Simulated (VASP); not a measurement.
All values below come from RPBE GGA, VASP's PBE PAW potentials (set 64) (plane waves; VASP 6.6.1).

Input for VASP

File POSCAR:
```
AlB2
1.0
  1.4957833284  -2.5907722558   0.0000000000
  1.4957833284   2.5907722558   0.0000000000
  0.0000000000   0.0000000000   3.2795907433
Al B
1 2
Direct
  0.0000000000   0.0000000000   0.0000000000
  0.3333330000   0.6666670000   0.5000000000
  0.6666670000   0.3333330000   0.5000000000
```

INCAR:
```
SYSTEM  =  AlB2
PREC  =  Accurate; ENCUT  =  520; LREAL  =  .FALSE.
LASPH  =  .TRUE.
EDIFF  =  1E-7; NELM  =  100; ALGO  =  Normal
ISMEAR  =  1; SIGMA  =  0.1
GGA  =  RP
IBRION  =  2; NSW  =  30; ISIF  =  4
EDIFFG  =  -0.01
LWAVE  =  .FALSE.; LCHARG  =  .FALSE.
```

File KPOINTS:
```
Automatic mesh
0
Gamma
12 12 9
0 0 0
```

POTCAR, in this order: Al B (PBE.64 set). Program: vasp_std.

The run wrote:

### OUTCAR
```
 ion  position               nearest neighbor table
   1  0.000  0.000  0.000-   2 2.38   3 2.38   2 2.38   3 2.38   3 2.38   3 2.38   2 2.38   2 2.38
                             3 2.38   3 2.38   2 2.38   2 2.38
   2  0.333  0.667  0.500-   3 1.73   3 1.73   3 1.73   1 2.38   1 2.38   1 2.38   1 2.38   1 2.38
                             1 2.38
   3  0.667  0.333  0.500-   2 1.73   2 1.73   2 1.73   1 2.38   1 2.38   1 2.38   1 2.38   1 2.38
                             1 2.38
  LATTYP: Found a hexagonal cell.
 ALAT       =     2.9915662531
 C/A-ratio  =     1.0962788271
 Subroutine PRICEL returns:
 Original cell was already a primitive cell.
 Subroutine GETGRP returns: Found 24 space group operations
The static configuration has the point symmetry D_6h.
The dynamic configuration has the point symmetry D_6h.
 Subroutine INISYM returns: Found 24 space group operations
 Subroutine IBZKPT returns following result:
 Found     95 irreducible k-points:

 Following reciprocal coordinates:
            Coordinates               Weight
  0.000000  0.000000  0.000000      1.000000
  0.083333  0.000000  0.000000      6.000000
  0.166667  0.000000  0.000000      6.000000
  0.250000  0.000000  0.000000      6.000000
...
```

### OSZICAR
```
       N       E                     dE             d eps       ncg     rms          rms(c)
DAV:   1     0.710848038250E+01    0.71085E+01   -0.38794E+03  1624   0.871E+02
DAV:   2    -0.175665427726E+02   -0.24675E+02   -0.23533E+02  2192   0.123E+02
DAV:   3    -0.179244025240E+02   -0.35786E+00   -0.35844E+00  1968   0.166E+01
DAV:   4    -0.179259656478E+02   -0.15631E-02   -0.15631E-02  2464   0.746E-01
DAV:   5    -0.179259667448E+02   -0.10970E-05   -0.10974E-05  2064   0.135E-02    0.577E+00
DAV:   6    -0.166042756564E+02    0.13217E+01   -0.28175E+00  1760   0.990E+00    0.277E+00
DAV:   7    -0.163973422138E+02    0.20693E+00   -0.10396E+00  2032   0.600E+00    0.912E-01
DAV:   8    -0.163951433767E+02    0.21988E-02   -0.20580E-02  1696   0.147E+00    0.243E-01
DAV:   9    -0.163946507442E+02    0.49263E-03   -0.29829E-03  1976   0.339E-01    0.844E-02
DAV:  10    -0.163946559498E+02   -0.52056E-05   -0.62132E-05  1992   0.744E-02    0.351E-02
DAV:  11    -0.163946572784E+02   -0.13287E-05   -0.26878E-06  2200   0.172E-02    0.501E-03
DAV:  12    -0.163946571057E+02    0.17273E-06   -0.48778E-08  1784   0.189E-03    0.112E-03
DAV:  13    -0.163946571150E+02   -0.93132E-08   -0.54680E-08  1200   0.154E-03
   1 F= -.16394657E+02 E0= -.16394504E+02  d E =-.163947E+02
       N       E                     dE             d eps       ncg     rms          rms(c)
DAV:   1    -0.163961286206E+02   -0.14715E-02   -0.24400E-02  2192   0.138E+00    0.106E-01
DAV:   2    -0.163955959355E+02    0.53269E-03   -0.13112E-03  1984   0.252E-01    0.533E-02
DAV:   3    -0.163955013426E+02    0.94593E-04   -0.45573E-04  1968   0.132E-01    0.167E-02
DAV:   4    -0.163954977174E+02    0.36252E-05   -0.12320E-05  1848   0.309E-02    0.609E-03
DAV:   5    -0.163954973384E+02    0.37899E-06   -0.10690E-06  2008   0.706E-03    0.202E-03
DAV:   6    -0.163954973186E+02    0.19800E-07   -0.13976E-07  1392   0.266E-03
   2 F= -.16395497E+02 E0= -.16395503E+02  d E =-.840204E-03
       N       E                     dE             d eps       ncg     rms          rms(c)
DAV:   1    -0.163955439839E+02   -0.46646E-04   -0.53719E-04  2168   0.204E-01    0.152E-02
DAV:   2    -0.163955321199E+02    0.11864E-04   -0.29528E-05  1944   0.377E-02    0.738E-03
DAV:   3    -0.163955302680E+02    0.18519E-05   -0.99874E-06  1976   0.195E-02    0.229E-03
DAV:   4    -0.163955303541E+02   -0.86093E-07   -0.24661E-07  1720   0.446E-03
   3 F= -.16395530E+02 E0= -.16395537E+02  d E =-.873239E-03
```

OUTCAR:
```
------------------------ aborting loop because EDIFF is reached ----------------------------------------
  FORCE on cell =-STRESS in cart. coord.  units (eV):
  Direction    XX          YY          ZZ          XY          YZ          ZX
  --------------------------------------------------------------------------------------
  Total        0.8711304      0.8711300      0.8737923      0.0000000     -0.0000000      0.0000000
  in kB       54.9093318     54.9093114     55.0771177      0.0000000     -0.0000000      0.0000000
  external PRESSURE =      54.9652536 kB  Pullay stress =       0.0000000 kB
  volume of cell :       25.42
      direct lattice vectors                 reciprocal lattice vectors
     1.498642717 -2.595724847 -0.000000000     0.333635225 -0.192624423 -0.000000000
     1.498642717  2.595724847 -0.000000000     0.333635225  0.192624423 -0.000000000
     0.000000000 -0.000000000  3.267087878     0.000000000 -0.000000000  0.306082982
 POSITION                                       TOTAL-FORCE (eV/Angst)
 -----------------------------------------------------------------------------------
      0.00000     -0.00000      0.00000        -0.000000     -0.000000     -0.000000
      1.49864      0.86524      1.63354         0.000000     -0.000000      0.000000
      1.49864     -0.86524      1.63354        -0.000000      0.000000     -0.000000
 -----------------------------------------------------------------------------------
    total drift:                                0.000000     -0.000000      0.000000
  FREE ENERGIE OF THE ION-ELECTRON SYSTEM (eV)
  ---------------------------------------------------
  free  energy   TOTEN  =       -16.3955303541 eV

  energy  without entropy=      -16.3955505906  energy(sigma->0) =      -16.39553710

 reached required accuracy - stopping structural energy minimisation
```
(Selected blocks of OUTCAR.)

### CONTCAR
```
AlB2
   1.00000000000000
     1.4986427166254297   -2.5957248470426615   -0.0000000000000000
     1.4986427166254297    2.5957248470426615   -0.0000000000000000
     0.0000000000000000   -0.0000000000000000    3.2670878777568717
  Al              B
     1     2
Direct
     0.0000000000000000    0.0000000000000000    0.0000000000000000
     0.3333330000000032    0.6666669999999968    0.5000000000000000
     0.6666669999999968    0.3333330000000032    0.5000000000000000
```

The compound is AlB2 in the AlB2 type structure. This cell is one point of a volume scan, at 0.97 of the reference volume. Symmetry was kept, so distortions that lower it aren't found. The electron count is odd and the run is not spin-polarised, which forces a metal.
